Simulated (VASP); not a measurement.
# Si16C (a cell with a defect) in VASP: molecular dynamics with PBE

Aim: the molecular dynamics of Si16C (a cell with a defect) with PBE.

Everything below comes from runs of VASP 6.6.1. Logs are shortened: lines on timing, memory, paths and dates and some standing lists are left out, and cuts for length are marked.

### Step 1. The cell of the first run

The cell holds a defect, 17 atoms: a = 7.679 Å, b = 7.679 Å, c = 7.679 Å, α = 60.00°, β = 60.00°, γ = 60.00°.

### Step 2. Molecular dynamics, PBE, collinear spin, zero start

Contents of INCAR:

```
ALGO     = Normal         # electronic algorithm
EDIFF    = 1E-5           # SCF threshold, eV
ENCUT    = 520            # plane-wave cutoff, eV
GGA      = PE             # functional
IBRION   = 0              # ionic algorithm
ISIF     = 2              # what is computed and relaxed
ISMEAR   = -1             # smearing method
ISPIN    = 2              # spin polarisation
ISYM     = 0            
KPAR     = 2            
LANGEVIN_GAMMA= 500 500      
LASPH    = T              # aspherical terms in the spheres
LCHARG   = F              # write CHGCAR
LORBIT   = 11             # projections on sites
LREAL    = Auto         
LWAVE    = F              # write WAVECAR
MAGMOM   = 0 0 0 0 0 0 0 0 0 0 0 0 0 0 0 0 0 # initial moments
MDALGO   = 3            
NBANDS   = 52             # bands
NCORE    = 2            
NELM     = 150            # most SCF steps
NELMIN   = 4            
NSW      = 40             # ionic steps
POTIM    = 1.5            # step
PREC     = Accurate       # precision mode
RANDOM_SEED= 571776 0 0   
SIGMA    = 0.02           # smearing width, eV
TEBEG    = 900.0        
TEEND    = 900.0
```

Contents of KPOINTS:

```
k-points
0
Gamma
  2 2 2
```

Contents of POSCAR:

```
Si16C
1.0
    0.0000000000      5.4300000000      5.4300000000
    5.4300000000      0.0000000000      5.4300000000
    5.4300000000      5.4300000000      0.0000000000
Si C
16 1
Direct
   -0.0050988200     -0.0205924900      0.0449626100
    0.1177589200      0.1271952500      0.1418434000
    0.0156767800     -0.0083492100      0.5156776700
    0.1490375500      0.0991819900      0.6495909200
    0.0077816200      0.5004015700      0.0054365300
    0.1329912600      0.6110994000      0.1428068400
    0.0172222500      0.4738346800      0.5162972400
    0.1322274700      0.6172097700      0.6319624900
    0.4763124200     -0.0265549600     -0.0238193800
    0.5631691900      0.1540239100      0.0656900700
    0.5443396200     -0.0203390400      0.4955592500
    0.6418270400      0.1275425600      0.6178288000
    0.5009090400      0.5012815000     -0.0002480000
    0.6351166400      0.6069150000      0.1344909800
    0.5056163800      0.5008202700      0.5071574200
    0.6437608700      0.6111232300      0.6319315000
    0.7262954800      0.9714231700      0.2269214800
```

Potentials or basis: VASP PAW PBE potentials, release 64 (Si, C).

On the command line:

```bash
$ cat potpaw_PBE.64/Si/POTCAR potpaw_PBE.64/C/POTCAR > POTCAR
$ mpirun -np 4 vasp_std > vasp.out
```

OUTCAR:

```text
EDIFF = 1E-5
   ENCUT = 520
   GGA = PE
   IBRION = 0
   ISIF = 2
   ISMEAR = -1
   ISPIN = 2
   ISYM = 0
   LASPH = T
   LORBIT = 11
   LREAL = Auto
   NELM = 150
   NELMIN = 4
   NSW = 40
   POTIM = 1.5
   PREC = Accurate
   TEBEG = 900.0

 ion  position               nearest neighbor table
   1  0.995  0.979  0.045-  17 1.84   2 2.31   6 2.32   4 2.48  10 2.84
   2  0.118  0.127  0.142-   9 2.31   1 2.31   5 2.34   3 2.35
   3  0.016  0.992  0.516-   2 2.35  12 2.35   8 2.35   4 2.35
   4  0.149  0.099  0.650-   7 2.35   3 2.35  11 2.48   1 2.48
   5  0.008  0.500  0.005-  14 2.34   2 2.34   8 2.34   6 2.34
   6  0.133  0.611  0.143-  13 2.31   1 2.32   5 2.34   7 2.34
   7  0.017  0.474  0.516-  16 2.34   6 2.34   8 2.35   4 2.35
   8  0.132  0.617  0.632-  15 2.34   5 2.34   7 2.35   3 2.35
   9  0.476  0.973  0.976-  10 2.28  12 2.31   2 2.31  14 2.35
  10  0.563  0.154  0.066-  17 1.77   9 2.28  13 2.28  11 2.83   1 2.84
  11  0.544  0.980  0.496-  17 1.84  12 2.31  16 2.32   4 2.48  10 2.83
  12  0.642  0.128  0.618-   9 2.31  11 2.31  15 2.34   3 2.35
  13  0.501  0.501  1.000-  10 2.28  16 2.31   6 2.31  14 2.35
  14  0.635  0.607  0.134-   5 2.34  15 2.34   9 2.35  13 2.35
  15  0.506  0.501  0.507-  14 2.34   8 2.34  16 2.34  12 2.34
  16  0.644  0.611  0.632-  13 2.31  11 2.32  15 2.34   7 2.34
  17  0.726  0.971  0.227-  10 1.77   1 1.84  11 1.84

IMPORTANT INFORMATION: All symmetrisations will be switched off!
NOSYMM: (Re-)initialisation of all symmetry stuff for point group C_1.

----------------------------------------------------------------------------------------

                                     Primitive cell

  volume of cell :     320.2060

  direct lattice vectors                    reciprocal lattice vectors
     0.000000000  5.430000000  5.430000000    -0.092081031  0.092081031  0.092081031
     5.430000000  0.000000000  5.430000000     0.092081031 -0.092081031  0.092081031
     5.430000000  5.430000000  0.000000000     0.092081031  0.092081031 -0.092081031

  length of vectors
     7.679179644  7.679179644  7.679179644     0.159489025  0.159489025  0.159489025

  position of ions in fractional coordinates (direct lattice)
     0.994901180  0.979407510  0.044962610
     0.117758920  0.127195250  0.141843400
     0.015676780  0.991650790  0.515677670
     0.149037550  0.099181990  0.649590920
     0.007781620  0.500401570  0.005436530
     0.132991260  0.611099400  0.142806840
[... 9 lines left out ...]
     0.643760870  0.611123230  0.631931500
     0.726295480  0.971423170  0.226921480

  ion indices of the primitive-cell ions
   primitive index   ion index
                 1           1
                 2           2
                 3           3
                 4           4
                 5           5
                 6           6
[... 9 lines left out ...]
                16          16
                17          17
[... 116 lines left out ...]
  external PRESSURE =      41.5006939 kB  Pullay stress =       0.0000000 kB
[... 162 lines left out ...]
  ENERGY OF THE ELECTRON-ION-THERMOSTAT SYSTEM (eV)
  ---------------------------------------------------
% ion-electron   TOTEN  =       -91.035049  see above
  kinetic energy EKIN   =         1.668094
  kin. lattice  EKIN_LAT=         0.000000  (temperature  759.11 K)
  nose potential ES     =         0.000000
  nose kinetic   EPS    =         0.000000
  ---------------------------------------------------
  total energy   ETOTAL =       -89.366956 eV

[... ionic steps 4 to 37 ...]

--------------------------------------- Ionic step       38  -------------------------------------------

 number of electron      68.0000000 magnetization       0.0000000

 number of electron      68.0000000 magnetization      -0.0000000
[... 123 lines left out ...]
 number of electron      67.9999999 magnetization       0.0000000

 number of electron      67.9999999 magnetization      -0.0000000

 Free energy of the ion-electron system (eV)
  ---------------------------------------------------
  ext. energy  EPLUGINS =         0.00000000
  ---------------------------------------------------
  free energy    TOTEN  =       -89.91891714 eV

  energy without entropy =      -89.91558137  energy(sigma->0) =      -89.91724926

 E-fermi :   6.3373     XC(G=0):  -9.5597

 val. band max:        6.2803751742   @ k =   0.0000   0.5000   0.0000
 cond. band min:       6.3840778806   @ k =   0.0000   0.0000   0.0000
 fundamental gap:      0.1037027064
 Fermi energy:         6.3372522992

 spin component 1

 k-point     1 :       0.0000    0.0000    0.0000
  band No.  band energies     occupation
      1      -7.0040      1.00000
      2      -5.4054      1.00000
      3      -4.0663      1.00000
      4      -3.8467      1.00000
      5      -3.6755      1.00000
      6      -3.0406      1.00000
[... 381 lines left out ...]
     45      10.0483      0.00000
     46      10.2305      0.00000
 Fermi energy:         6.3372522992

 spin component 2

 k-point     1 :       0.0000    0.0000    0.0000
  band No.  band energies     occupation
      1      -7.0040      1.00000
      2      -5.4054      1.00000
      3      -4.0663      1.00000
      4      -3.8467      1.00000
      5      -3.6755      1.00000
      6      -3.0406      1.00000
[... 381 lines left out ...]
     45      10.0483      0.00000
     46      10.2305      0.00000
 [bands above 46 left out]

------------------------ aborting loop because EDIFF is reached ----------------------------------------

  FORCE on cell =-STRESS in cart. coord.  units (eV):
  Direction    XX          YY          ZZ          XY          YZ          ZX
  --------------------------------------------------------------------------------------
  -------------------------------------------------------------------------------------
  Total        9.0444942     14.4864070      7.3023965     -1.8297482     -4.1239915      4.1658795
  in kB       45.2548764     72.4839381     36.5381462     -9.1552967    -20.6347334     20.8443233
  external PRESSURE =      51.4256536 kB  Pullay stress =       0.0000000 kB
[... 38 lines left out ...]
  ENERGY OF THE ELECTRON-ION-THERMOSTAT SYSTEM (eV)
  ---------------------------------------------------
% ion-electron   TOTEN  =       -89.918917  see above
  kinetic energy EKIN   =         1.531238
  kin. lattice  EKIN_LAT=         0.000000  (temperature  696.83 K)
  nose potential ES     =         0.000000
  nose kinetic   EPS    =         0.000000
  ---------------------------------------------------
  total energy   ETOTAL =       -88.387679 eV

 total charge

# of ion       s       p       d       tot
------------------------------------------
    1        0.753   0.938   0.000   1.691
    2        0.750   0.981   0.000   1.731
    3        0.745   0.954   0.000   1.699
    4        0.754   0.899   0.000   1.653
    5        0.747   0.959   0.000   1.706
    6        0.755   0.970   0.000   1.725
[... 9 lines left out ...]
   16        0.755   0.920   0.000   1.675
   17        0.882   1.584   0.000   2.466
--------------------------------------------------
tot         12.918  16.779   0.000  29.697

 magnetization (x)

# of ion       s       p       d       tot
------------------------------------------
    1        0.000  -0.000   0.000  -0.000
    2        0.000   0.000   0.000   0.000
    3       -0.000  -0.000   0.000  -0.000
    4        0.000   0.000   0.000   0.000
    5       -0.000  -0.000   0.000  -0.000
    6       -0.000  -0.000   0.000  -0.000
[... 9 lines left out ...]
   16        0.000   0.000   0.000   0.000
   17       -0.000  -0.000   0.000  -0.000
--------------------------------------------------
tot         -0.000  -0.000   0.000  -0.000
```

CONTCAR:

```text
Si16C
   1.00000000000000
     0.0000000000000000    5.4299999999999997    5.4299999999999997
     5.4299999999999997    0.0000000000000000    5.4299999999999997
     5.4299999999999997    5.4299999999999997    0.0000000000000000
  Si              C
    16     1
Direct
     1.0006659462352210    0.9753967607544994    0.0561228028622927
     0.1303435377268871    0.1341393760143350    0.1217170809799384
     0.0282594211355898    0.9831023419746863    0.5105184151742882
     0.1333478078212577    0.1171021735814547    0.6348347025340848
     0.0210421459595641    0.5005596997021299   -0.0096882331108783
     0.1285401411227114    0.6207942205793842    0.1538664174770948
[... 9 lines left out ...]
     0.6347420500175489    0.6072803520985817    0.6367369361561481
     0.7283438577619471    0.9727540647086579    0.2285685567175892

  0.24797972E-02  0.41136017E-02  0.41968177E-02
  0.24395696E-02  0.83265986E-02  0.53403793E-02
 -0.49389815E-02 -0.68622000E-02  0.71584925E-02
 -0.30589146E-03  0.12593435E-02 -0.31546716E-02
  0.52996043E-02 -0.21383979E-02 -0.23484512E-03
  0.10049573E-01  0.45015579E-03 -0.31764069E-02
[... 9 lines left out ...]
 -0.34458223E-02  0.50566614E-02 -0.11984885E-02
 -0.14432941E-01  0.80228133E-02 -0.40704835E-02

           1
   1.50000000000000
  0.10000000E+01  0.00000000E+00  0.00000000E+00  0.00000000E+00
  0.14712808E-02  0.97575077E+00  0.56453822E-01
  0.13189428E+00  0.13406387E+00  0.12246650E+00
  0.28982525E-01  0.98435672E+00  0.50789968E+00
  0.13312827E+00  0.11645025E+00  0.63540212E+00
  0.19982360E-01  0.50155461E+00  0.99078083E+00
  0.12677552E+00  0.62168138E+00  0.15575539E+00
[... 43 lines left out ...]
  0.00000000E+00  0.00000000E+00  0.00000000E+00
  0.00000000E+00  0.00000000E+00  0.00000000E+00
```

Wall time 45 min (4 MPI ranks of Intel Xeon Platinum 8259CL at 2.50GHz (Skylake/Cascade Lake), shared host); peak memory 0.62 GiB.

Results:

* Valence electrons inside the program's atomic spheres: Si 1.69, 1.73, 1.70, 1.65, 1.71, 1.75, 1.77, 1.67, 1.68 (each value once); C 2.47

Step by step:
| step | potential energy change (eV) | largest force (eV/Å) | pressure (GPa) | volume (Å³) | temperature (K) |
| --- | --- | --- | --- | --- | --- |
| 1 | 0.0000 | 0.0478 | 4.15 | 320.21 | 648 |
| 2 | 0.0184 | 0.3809 | 4.11 | 320.21 | 705 |
| 3 | 0.0752 | 0.7909 | 4.21 | 320.21 | 759 |
| 4 | 0.1437 | 1.0623 | 4.27 | 320.21 | 785 |
| 5 | 0.2187 | 1.3124 | 4.41 | 320.21 | 879 |
| 6 | 0.2868 | 1.6076 | 4.61 | 320.21 | 520 |
| 7 | 0.3432 | 1.7659 | 4.72 | 320.21 | 395 |
| 8 | 0.4029 | 1.8481 | 4.67 | 320.21 | 645 |
| 9 | 0.4004 | 1.9125 | 4.59 | 320.21 | 734 |
| 10 | 0.4388 | 1.8142 | 4.64 | 320.21 | 582 |
| 11 | 0.4425 | 1.7326 | 4.51 | 320.21 | 606 |
| 12 | 0.3899 | 1.5133 | 4.51 | 320.21 | 584 |
| 13 | 0.3671 | 1.4878 | 4.44 | 320.21 | 548 |
| 14 | 0.4356 | 1.8851 | 4.51 | 320.21 | 597 |
| 15 | 0.4928 | 1.8986 | 4.61 | 320.21 | 581 |
| 16 | 0.4882 | 1.7455 | 4.58 | 320.21 | 577 |
| 17 | 0.5059 | 1.7063 | 4.62 | 320.21 | 572 |
| 18 | 0.5306 | 1.6348 | 4.65 | 320.21 | 680 |
| 19 | 0.5459 | 1.5123 | 4.64 | 320.21 | 936 |
| 20 | 0.6070 | 1.5767 | 4.80 | 320.21 | 625 |
| 21 | 0.6616 | 1.6612 | 5.01 | 320.21 | 525 |
| 22 | 0.7112 | 1.7715 | 5.04 | 320.21 | 504 |
| 23 | 0.7547 | 2.0046 | 5.14 | 320.21 | 419 |
| 24 | 0.8086 | 2.1965 | 5.28 | 320.21 | 425 |
| 25 | 0.8378 | 2.0787 | 5.26 | 320.21 | 476 |
| 26 | 0.8235 | 1.9591 | 5.24 | 320.21 | 574 |
| 27 | 0.7952 | 2.0058 | 5.13 | 320.21 | 602 |
| 28 | 0.7952 | 1.9217 | 5.22 | 320.21 | 512 |
| 29 | 0.8739 | 2.1652 | 5.30 | 320.21 | 463 |
| 30 | 0.8757 | 2.1825 | 5.21 | 320.21 | 417 |
| 31 | 0.8625 | 2.2584 | 5.19 | 320.21 | 389 |
| 32 | 0.9224 | 2.3355 | 5.31 | 320.21 | 505 |
| 33 | 1.0057 | 2.3163 | 5.38 | 320.21 | 667 |
| 34 | 1.0737 | 2.3039 | 5.43 | 320.21 | 629 |
| 35 | 1.2022 | 2.4323 | 5.30 | 320.21 | 833 |
| 36 | 1.3948 | 2.6415 | 5.36 | 320.21 | 846 |
| 37 | 1.4683 | 2.8644 | 5.37 | 320.21 | 703 |
| 38 | 1.4486 | 3.0634 | 5.31 | 320.21 | 718 |
| 39 | 1.3099 | 2.7030 | 5.21 | 320.21 | 943 |
| 40 | 1.1913 | 2.3937 | 5.14 | 320.21 | 697 |

Caveat: the k points lie up to 0.50 Å⁻¹ apart.
